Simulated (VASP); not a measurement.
# LuTlTeS with LDA: from relaxation to properties, part 4 of 6

Aim: relax LuTlTeS, then compute properties on the relaxed cell. The cell is invented: it takes the structure of a Materials Project entry for LuTlS2 (space group 166 there), with some of its atoms replaced by other elements, volume scaled by an estimate. It may not be a known or stable phase.

VASP 6.6.1, plane waves and PAW; the level of theory is named at each step.

Still holding for the runs below: The data set Lu_3 holds the 4f electrons frozen in the core, so no f bands or f moments appear.

So far, gap on the k-mesh (eV): step 3 (rough relaxation of the start cell) 0.836; step 4 (relaxing cell and atoms (LDA)) 0.715. The relaxed cell has a = 4.036, c = 22.889 Å (conventional setting).

## Step 5: Density, ELF and potential (LDA)

Level of this step: LDA, 4f electrons in the core; plane waves and PAW (Tl_d, Lu_3, Te, S); invented cell (VASP).

A single point on the relaxed cell gives a clean self-consistent state, with density, ELF and potential written out.

INCAR

```
SYSTEM = LuTlTeS
PREC = Accurate
ENCUT = 400
EDIFF = 1E-06
NELM = 100
ISMEAR = -1
SIGMA = 0.05
LREAL = .FALSE.
ALGO = Normal
GGA = CA
NBANDS = 23
LORBIT = 11
LWAVE = .FALSE.
LCHARG = .TRUE.
ISIF = 2
LELF = .TRUE.
LVHAR = .TRUE.
```

POSCAR

```
LuTlTeS
1.0
    2.0178091869      1.1649831026      7.6297156293
   -2.0178091869      1.1649831026      7.6297156293
    0.0000000000     -2.3299652272      7.6297156319
Tl Lu Te S
1 1 1 1
Direct
    0.5033243804      0.5033243804      0.5033243804
    0.9904697108      0.9904697108      0.9904697108
    0.7379031671      0.7379031671      0.7379031671
    0.2683027417      0.2683027417      0.2683027417
```

KPOINTS

```
Automatic mesh
0
Gamma
7 7 7
0 0 0
```

PAW data sets: Tl_d, Lu_3, Te and S (PBE family, release 64).

Launch:

```console
> mpirun -np 2 vasp_std
```

Numbers of over 12 decimals in the logs are rounded to 6 here.

Output:

```text
[banner, memory and clock lines left out]
running    2 mpi-ranks, on    1 nodes
 distrk:  each k-point on    2 cores,    1 groups
 distr:  one band on    1 cores,    2 groups

 POSCAR found type information on POSCAR TlLuTeS
 POSCAR found :  4 types and       4 ions
 [... a notice as in an earlier step ...]

 LDA part: xc-table for (Slater(with rela. corr.)+CA(PZ))
 , standard interpolation
|                                                                             |
|           W    W    AA    RRRRR   N    N  II  N    N   GGGG   !!!           |
|           W    W   A  A   R    R  NN   N  II  NN   N  G    G  !!!           |
|           W    W  A    A  R    R  N N  N  II  N N  N  G       !!!           |
|           W WW W  AAAAAA  RRRRR   N  N N  II  N  N N  G  GGG   !            |
|           WW  WW  A    A  R   R   N   NN  II  N   NN  G    G                |
|           W    W  A    A  R    R  N    N  II  N    N   GGGG   !!!           |
|                                                                             |
|     The number of bands has been changed from the values supplied in        |
|     The orbitals not found in the WAVECAR file will be initialized with     |
|     random numbers, which is usually adequate. For correlated               |
|     calculations, however, you should redo the groundstate calculation.     |
|     I found NBANDS = 23. Now, NBANDS = 24.                                  |
|                                                                             |

 POSCAR, INCAR and KPOINTS ok, starting setup
 FFT: planning ... GRIDC
 FFT: planning ... GRID_SOFT
 FFT: planning ... GRID
 WAVECAR not read
 entering main loop
       N       E                     dE             d eps       ncg     rms          rms(c)
DAV:   1     0.152541389834E+03    0.15254E+03   -0.13348E+04  3184   0.119E+03
DAV:   2    -0.132091300003E+02   -0.16575E+03   -0.15755E+03  3520   0.409E+02
DAV:   3    -0.219998524228E+02   -0.87907E+01   -0.87394E+01  3312   0.701E+01
DAV:   4    -0.221355249487E+02   -0.13567E+00   -0.13546E+00  2976   0.712E+00
DAV:   5    -0.221408153943E+02   -0.52904E-02   -0.52891E-02  2952   0.137E+00    0.244E+01
DAV:   6    -0.214129033401E+02    0.72791E+00   -0.14588E+00  3760   0.880E+00    0.152E+01
DAV:   7    -0.213941154937E+02    0.18788E-01   -0.83022E-01  3616   0.697E+00    0.152E+00
DAV:   8    -0.213658857461E+02    0.28230E-01   -0.21438E-01  3224   0.328E+00    0.638E-01
DAV:   9    -0.213666378547E+02   -0.75211E-03   -0.15424E-02  2512   0.671E-01    0.313E-01
DAV:  10    -0.213666107342E+02    0.27120E-04   -0.21576E-03  3432   0.246E-01    0.143E-01
DAV:  11    -0.213665944839E+02    0.16250E-04   -0.25275E-04  3200   0.125E-01    0.621E-02
DAV:  12    -0.213665945860E+02   -0.10205E-06   -0.39884E-05  3040   0.316E-02    0.321E-02
DAV:  13    -0.213665942283E+02    0.35762E-06   -0.65915E-06  3152   0.149E-02
   1 F= -.21366594E+02 E0= -.21366585E+02  d E =-.187623E-04
```

Elapsed: 1.7 min, on 2 MPI ranks of AMD EPYC 9R45, shared host; peak memory 0.53 GiB; 3.3 min of CPU time.

OUTCAR, selected parts (step 5):

```text
   k-points           NKPTS =     44   k-points in BZ     NKDIM =     44   number of bands    NBANDS=     24

   NELECT =      34.0000    total number of electrons

 E-fermi :   5.4931

 k-point     1 :       0.0000    0.0000    0.0000
  band No.  band energies     occupation
    ...
     13       1.9776      2.00000
     14       2.3970      2.00000
     15       2.9855      2.00000
     16       4.7383      2.00000
     17       4.7383      2.00000
     18       7.2068      0.00000
     19       7.2068      0.00000
     20       7.5295      0.00000
     21       8.4021      0.00000
     22       9.9787      0.00000
    ...

  Total        0.0242137      0.0242137      0.0343187      0.0000000      0.0000000      0.0000000
  in kB        0.3605061      0.3605062      0.5109541      0.0000000      0.0000000      0.0000000
  external PRESSURE =       0.4106555 kB  Pullay stress =       0.0000000 kB

 POSITION                                       TOTAL-FORCE (eV/Angst)
 -----------------------------------------------------------------------------------
      0.00000      0.00000     11.52067         0.000000      0.000000      0.004244
      0.00000      0.00000     22.67101         0.000000     -0.000000     -0.005589
      0.00000      0.00000     16.88997         0.000000      0.000000      0.007313
      0.00000      0.00000      6.14122         0.000000     -0.000000     -0.005968
 -----------------------------------------------------------------------------------
    total drift:                                0.000000     -0.000000      0.000978

  FREE ENERGIE OF THE ION-ELECTRON SYSTEM (eV)
  ---------------------------------------------------
  free  energy   TOTEN  =       -21.3665942283 eV

  energy  without entropy=      -21.3665754661  energy(sigma->0) =      -21.36658485

[... 3 parts as in an earlier step ...]

[... 13 further parts left out ...]
```

Numbers from this step:

| Quantity | Value |
| --- | --- |
| SCF cycles | 13 |
| bands | 24 |
| pressure | 0.04107 GPa |
| gap on the k-mesh | 0.7148 eV |

Valence electrons inside each PAW sphere by angular momentum. Sphere charges, by row:

| atom | s (e) | p (e) | d (e) | tot (e) |
| --- | --- | --- | --- | --- |
| Tl1 | 1.277 | 0.232 | 9.661 | 11.17 |
| Lu2 | 0.367 | 6.607 | 1.034 | 8.008 |
| Te3 | 1.362 | 2.121 | 0.022 | 3.505 |
| S4 | 1.324 | 2.401 | 0 | 3.725 |

Valence density in the ac plane of the conventional cell at fractional y = 0.000, with atoms of Tl and Lu and Te and S within 0.2 Å of it. It is the smooth field of the valence electrons, not physical close to the nuclei.

Values in e/Å³, 24 rows by 14 columns, each cell a mean:
```
 1.3  1.0  0.6  0.3  0.2  0.2  0.2  0.2  0.2  0.2  0.2  0.4  0.8  1.2
 0.1  0.1  0.1  0.1  0.2  0.3  0.3  0.3  0.3  0.2  0.2  0.1  0.1  0.1
 0.0  0.0  0.1  0.1  0.1  0.2  0.2  0.2  0.2  0.2  0.1  0.1  0.0  0.0
 0.0  0.0  0.0  0.1  0.1  0.2  0.2  0.3  0.2  0.2  0.1  0.1  0.0  0.0
 0.1  0.1  0.1  0.1  0.1  0.2  0.2  0.2  0.2  0.1  0.1  0.1  0.1  0.1
 0.7  0.7  0.5  0.3  0.1  0.1  0.1  0.1  0.1  0.1  0.2  0.4  0.6  0.7
 0.4  0.9  1.0  0.6  0.3  0.1  0.1  0.1  0.1  0.2  0.4  0.8  1.1  0.7
 0.5  0.4  0.3  0.2  0.2  0.1  0.2  0.2  0.1  0.1  0.2  0.3  0.4  0.5
 0.1  0.1  0.1  0.1  0.1  0.2  0.2  0.3  0.2  0.2  0.1  0.1  0.1  0.1
 0.0  0.1  0.1  0.1  0.2  0.3  0.3  0.4  0.3  0.2  0.2  0.1  0.1  0.0
 0.2  0.2  0.2  0.1  0.1  0.2  0.2  0.2  0.2  0.1  0.1  0.1  0.2  0.2
 4.2  3.1  1.7  0.6  0.2  0.1  0.1  0.1  0.1  0.1  0.3  1.0  2.3  3.7
 4.1  3.1  1.7  0.6  0.2  0.1  0.1  0.0  0.1  0.1  0.3  1.0  2.2  3.6
 0.2  0.2  0.1  0.1  0.1  0.1  0.1  0.1  0.1  0.1  0.1  0.1  0.2  0.2
 0.0  0.0  0.1  0.1  0.2  0.2  0.3  0.4  0.3  0.2  0.1  0.1  0.0  0.0
 0.1  0.1  0.1  0.1  0.1  0.2  0.2  0.2  0.2  0.2  0.1  0.1  0.1  0.1
 0.4  0.4  0.3  0.3  0.2  0.1  0.1  0.1  0.1  0.2  0.2  0.3  0.4  0.4
-0.2  0.1  0.5  0.5  0.3  0.2  0.1  0.1  0.1  0.2  0.4  0.5  0.4  0.0
 0.4  0.4  0.4  0.3  0.2  0.1  0.1  0.1  0.1  0.1  0.2  0.4  0.4  0.4
 0.1  0.1  0.1  0.1  0.1  0.2  0.2  0.2  0.2  0.2  0.1  0.1  0.1  0.1
 0.0  0.0  0.0  0.1  0.1  0.2  0.2  0.2  0.2  0.1  0.1  0.1  0.0  0.0
 0.0  0.0  0.0  0.1  0.1  0.1  0.2  0.2  0.1  0.1  0.1  0.1  0.0  0.0
 0.4  0.3  0.2  0.2  0.2  0.2  0.3  0.3  0.2  0.2  0.2  0.2  0.3  0.4
 3.1  2.5  1.5  0.5  0.2  0.1  0.1  0.1  0.1  0.1  0.3  0.9  1.9  2.9
```
Columns run along a (4.0 Å), rows up along c (22.9 Å), edges of the conventional cell, whose origin can differ from the input's. Atoms in or near the plane, at fractional coordinates: Tl at (0.00, 0.50), Lu at (0.00, 0.01), Te at (0.00, 0.26), S at (0.00, 0.73).

ELF in the ac plane of the conventional cell at fractional y = 0.000, with atoms of Tl and Lu and Te and S within 0.2 Å of it. It is the smooth field of the valence electrons, not physical close to the nuclei.

Ten even steps from '_' (0.02) to '@' (0.85), each cell a mean:
```
..::::::--++++**++==::::::..
__..::++%%@@@@@@@@%%##==::__
____..::==++++++++==--::____
______..::::------::..______
::::....::--------::......::
@@@@%%**==::..__..::++##@@@@
++##@@@@##==..__..++@@@@@@**
####**==::..______..--++####
......::--==++++====--......
____::==##@@@@@@@@%%**--..__
::::::::--++####**++--::::::
--::====--::......::--==--::
::::====--..____..::--==--::
::::....::==++++++--::..::::
____..::++####%%##**==..____
::::::......::::........::::
%%%%%%##++::..__..--**%%%%%%
**##@@@@@@**::..==%%@@@@%%##
@@@@@@%%**--....::==##%%@@@@
==--::::::::------::::::----
______..::::------::..______
______..::----------::..____
......::++##%%%%%%**--......
__..::::..::------....::::__
```
Columns run along a (4.0 Å), rows up along c (22.9 Å), edges of the conventional cell, whose origin can differ from the input's. Atoms in or near the plane, at fractional coordinates: Tl at (0.00, 0.50), Lu at (0.00, 0.01), Te at (0.00, 0.26), S at (0.00, 0.73).

Electrostatic potential energy in the ac plane of the conventional cell at fractional y = 0.000, with atoms of Tl and Lu and Te and S within 0.2 Å of it. With pseudopotentials it is smooth inside the atoms' cores, unlike the true potential.

Values in eV, 24 rows by 14 columns, each cell a mean:
```
-12 -11  -9  -6  -2   0   1   1   0  -1  -4  -7 -10 -12
  1   1   1   1   0  -2  -3  -4  -3  -1   1   1   1   1
  3   3   3   3   2   0  -1  -1   0   1   2   3   3   3
  3   3   2   2   0  -1  -2  -2  -1   0   1   2   3   3
  3   3   2   2   1  -1  -2  -2  -1   0   1   2   3   3
-28 -21  -8   0   2   2   2   2   2   2   1  -2 -13 -25
-68 -63 -38  -7  -1   0   0   0   0   0  -2 -16 -51 -66
 -8  -5  -1  -1  -2  -4  -6  -7  -5  -3  -1  -1  -3  -7
  3   3   3   1   0  -2  -3  -4  -3  -1   1   2   3   3
  3   3   3   2   0  -2  -4  -4  -3  -1   1   3   3   3
 -2  -1   0   1   1   1   0   0   0   1   1   1   0  -2
-58 -53 -37 -14  -2   1   2   2   2   0  -5 -23 -45 -56
-57 -52 -36 -13  -2   1   2   3   2   0  -5 -22 -44 -55
 -2  -1   1   2   2   2   2   2   2   2   2   1   0  -2
  3   3   3   2   1   0  -2  -2  -1   0   1   2   3   3
  2   2   1   0  -2  -4  -6  -6  -5  -3  -1   1   2   2
-22 -17  -8  -2  -1  -1  -2  -2  -2  -1  -1  -4 -12 -19
-69 -69 -58 -22  -3   1   2   3   2   0  -8 -39 -65 -69
-38 -33 -19  -5   0   2   2   2   2   1  -1 -10 -25 -36
  2   2   2   1   0  -1  -2  -2  -1   0   1   2   2   2
  3   3   2   2   0  -1  -1  -2  -1   0   1   2   3   3
  2   2   2   2   2   2   2   1   2   2   2   2   2   2
 -8  -7  -5  -2   0   0   0   0   0   0  -1  -3  -6  -7
-16 -15 -13 -10  -5  -1   1   2   1  -2  -8 -11 -14 -16
```
Columns run along a (4.0 Å; values clipped at the 3rd and 97th percentile), rows up along c (22.9 Å), edges of the conventional cell, whose origin can differ from the input's. Atoms in or near the plane, at fractional coordinates: Tl at (0.00, 0.50), Lu at (0.00, 0.01), Te at (0.00, 0.26), S at (0.00, 0.73).

In this run the pressure is 0.04 GPa, small enough to go on.

## Step 6: Band structure (LDA)

Levels along the symmetry lines show where the bands peak and cross; KPOINTS_OPT computes them in the converged potential.

INCAR

```
SYSTEM = LuTlTeS
PREC = Accurate
ENCUT = 400
EDIFF = 1E-06
NELM = 100
ISMEAR = -1
SIGMA = 0.05
LREAL = .FALSE.
ALGO = Normal
GGA = CA
NBANDS = 31
LORBIT = 11
LWAVE = .FALSE.
LCHARG = .FALSE.
KPAR = 2
```

POSCAR is that of step 5.

KPOINTS is that of step 5.

KPOINTS_OPT

```
Line mode
16
Line-mode
Reciprocal
  0.00000000   0.00000000   0.00000000 GAMMA
  0.50000000   0.00000000   0.00000000 L

  0.50000000   0.00000000   0.00000000 L
  0.50000000   0.18220953  -0.18220953 B1

  0.81779047   0.50000000   0.18220953 B
  0.50000000   0.50000000   0.50000000 Z

  0.50000000   0.50000000   0.50000000 Z
  0.00000000   0.00000000   0.00000000 GAMMA

  0.00000000   0.00000000   0.00000000 GAMMA
  0.34110477   0.00000000  -0.34110477 X

  0.65889523   0.34110477   0.00000000 Q
  0.50000000   0.50000000   0.00000000 F

  0.50000000   0.50000000   0.00000000 F
  0.65889523   0.65889523   0.18220953 P1

  0.65889523   0.65889523   0.18220953 P1
  0.50000000   0.50000000   0.50000000 Z

  0.50000000   0.00000000   0.00000000 L
  0.81779047   0.34110477   0.34110477 P
```

Launch:

```console
> mpirun -np 2 vasp_std
```

Output:

```text
[... set-up lines as in an earlier step ...]
 entering main loop
       N       E                     dE             d eps       ncg     rms          rms(c)
DAV:   1     0.150293954307E+03    0.15029E+03   -0.12641E+04  4207   0.922E+02
DAV:   2    -0.135664630395E+02   -0.16386E+03   -0.15417E+03  4373   0.333E+02
DAV:   3    -0.220405311067E+02   -0.84741E+01   -0.84039E+01  4420   0.694E+01
DAV:   4    -0.221382925354E+02   -0.97761E-01   -0.97702E-01  4137   0.511E+00
[...]
DAV:  11    -0.213665915600E+02   -0.16018E-05   -0.13307E-04  4191   0.875E-02    0.456E-02
DAV:  12    -0.213665947282E+02   -0.31682E-05   -0.15445E-05  3859   0.241E-02    0.186E-02
DAV:  13    -0.213665942397E+02    0.48853E-06   -0.20580E-06  3219   0.109E-02
   1 F= -.21366594E+02 E0= -.21366585E+02  d E =-.187624E-04
 Start KPOINTS_OPT (optional k-point list driver)
k-point batch [1-44\144]
       N       E                     dE             ncg
DAV:   1    -0.976994647159E+03   -0.31694E+05     4173
DAV:   2    -0.811442818717E+04   -0.71374E+04     4391
DAV:   3    -0.847453449267E+04   -0.36011E+03     4418
DAV:   4    -0.847863130118E+04   -0.40968E+01     4014
DAV:   5    -0.847875465211E+04   -0.12335E+00     3681
DAV:   6    -0.847876206957E+04   -0.74175E-02     4746
DAV:   7    -0.847876211998E+04   -0.50411E-04     3632
DAV:   8    -0.847876212083E+04   -0.84664E-06     2250
k-point batch [45-88\144]
       N       E                     dE             ncg
DAV:   1    -0.698269280113E+03   -0.19216E+05     4159
DAV:   2    -0.795837986229E+04   -0.72601E+04     4421
DAV:   3    -0.833943684224E+04   -0.38106E+03     4434
DAV:   4    -0.834410969517E+04   -0.46729E+01     4131
[...]
DAV:  15    -0.832356538930E+04    0.28385E+05     1866
DAV:  16    -0.834384255953E+04   -0.20277E+02     1746
DAV:  17    -0.621717169860E+06   -0.61337E+06     1700
 WARNING: Sub-Space-Matrix is not hermitian in DAV           10
 -1.807242686569369E-004
 WARNING: Sub-Space-Matrix is not hermitian in DAV           12
 -1.860823414309447E-004
 WARNING: Sub-Space-Matrix is not hermitian in DAV           13
 -1.840273425349716E-004
DAV:  18    -0.422165171814E+07   -0.35999E+07     1615
 WARNING: Sub-Space-Matrix is not hermitian in DAV            2
  5.194108391086306E-005
 WARNING: Sub-Space-Matrix is not hermitian in DAV            2
 -1.483197461678596E-004
DAV:  19    -0.756122888275E+06    0.34655E+07     1660
 WARNING: Sub-Space-Matrix is not hermitian in DAV            5
 -7.755498173816918E-004
 WARNING: Sub-Space-Matrix is not hermitian in DAV            8
 -5.628894400520743E-004
 WARNING: Sub-Space-Matrix is not hermitian in DAV           10
  1.585240019378550E-003
 WARNING: Sub-Space-Matrix is not hermitian in DAV           14
  1.084515293630753E-003
 WARNING: Sub-Space-Matrix is not hermitian in DAV           18
 -4.189503769225056E-004
[...]
12.741912
 WARNING: Sub-Space-Matrix is not hermitian in DAV           17
   12.080071
 WARNING: Sub-Space-Matrix is not hermitian in DAV           18
   7.689750
 WARNING: Sub-Space-Matrix is not hermitian in DAV           19
   13.249668
 WARNING: Sub-Space-Matrix is not hermitian in DAV           20
   9.016835
 WARNING: Sub-Space-Matrix is not hermitian in DAV           21
   10.853543
 WARNING: Sub-Space-Matrix is not hermitian in DAV           22
   12.391387
 WARNING: Sub-Space-Matrix is not hermitian in DAV           23
   12.348744
 WARNING: Sub-Space-Matrix is not hermitian in DAV           24
   12.184508
 WARNING: Sub-Space-Matrix is not hermitian in DAV           25
   7.257755
 WARNING: Sub-Space-Matrix is not hermitian in DAV           26
   13.432541
 WARNING: Sub-Space-Matrix is not hermitian in DAV           27
   8.690958
 WARNING: Sub-Space-Matrix is not hermitian in DAV           28
   11.752024
DAV:  61    -0.766940823758E+12   -0.49051E+12     1463
 WARNING: Sub-Space-Matrix is not hermitian in DAV            1
  0.757704
 WARNING: Sub-Space-Matrix is not hermitian in DAV            2
   6.728040
 WARNING: Sub-Space-Matrix is not hermitian in DAV            3
   2.715318
 WARNING: Sub-Space-Matrix is not hermitian in DAV            4
 -9.674244567527074E-002
 WARNING: Sub-Space-Matrix is not hermitian in DAV            5
  0.167171
 WARNING: Sub-Space-Matrix is not hermitian in DAV            6
 -4.203000519234408E-002
 WARNING: Sub-Space-Matrix is not hermitian in DAV            7
 -0.374123
 WARNING: Sub-Space-Matrix is not hermitian in DAV            8
  5.982537723094020E-002
 WARNING: Sub-Space-Matrix is not hermitian in DAV            9
   19.047777
 WARNING: Sub-Space-Matrix is not hermitian in DAV           10
   36.181799
 WARNING: Sub-Space-Matrix is not hermitian in DAV           11
   13.275150
 WARNING: Sub-Space-Matrix is not hermitian in DAV           12
  0.185837
 WARNING: Sub-Space-Matrix is not hermitian in DAV           13
   14.879151
 WARNING: Sub-Space-Matrix is not hermitian in DAV           14
   25.328474
 WARNING: Sub-Space-Matrix is not hermitian in DAV           15
   11.005641
 WARNING: Sub-Space-Matrix is not hermitian in DAV           16
   8.030591
 -----------------------------------------------------------------------------
|                                                                             |
|     EEEEEEE  RRRRRR   RRRRRR   OOOOOOO  RRRRRR      ###     ###     ###     |
|     E        R     R  R     R  O     O  R     R     ###     ###     ###     |
|     E        R     R  R     R  O     O  R     R     ###     ###     ###     |
|     EEEEE    RRRRRR   RRRRRR   O     O  RRRRRR       #       #       #      |
|     E        R   R    R   R    O     O  R   R                               |
|     E        R    R   R    R   O     O  R    R      ###     ###     ###     |
|     EEEEEEE  R     R  R     R  OOOOOOO  R     R     ###     ###     ###     |
|                                                                             |
|     EDDAV: Call to ZHEGV failed. Returncode = 13 2 16                       |
|                                                                             |
|       ---->  I REFUSE TO CONTINUE WITH THIS SICK JOB ... BYE!!! <----       |
|                                                                             |
 -----------------------------------------------------------------------------

Abort(1) on node <host> (rank 0 in comm 0): application called MPI_Abort(MPI_COMM_WORLD, 1) - process 0
```

Elapsed: 8.4 min, on 2 MPI ranks.

The run ended with an error.

VASP's message: “EDDAV: Call to ZHEGV failed. Returncode = 13 2 16”. No number of this run is used.

[end of part 4 of 6]

[Lines on the potential files, build, host, timing and source positions are cut from VASP's logs without a mark.]

[Logs are printed without paths, hosts, clocks, repeated set-up lines and the standing remarks that a program may print on its own settings, such as how far it seeks lower states.]

[Hosts, paths, dates, database ids (printed as entryN), source tags and the programs' standing remarks are cut or masked in the printed files.]

[A measured line is paired with the nearest computed mode of its activity, which favours agreement.]

[In band tables of VASP the shares of atoms and orbitals are scaled to a sum of 1 inside the atoms' spheres.]
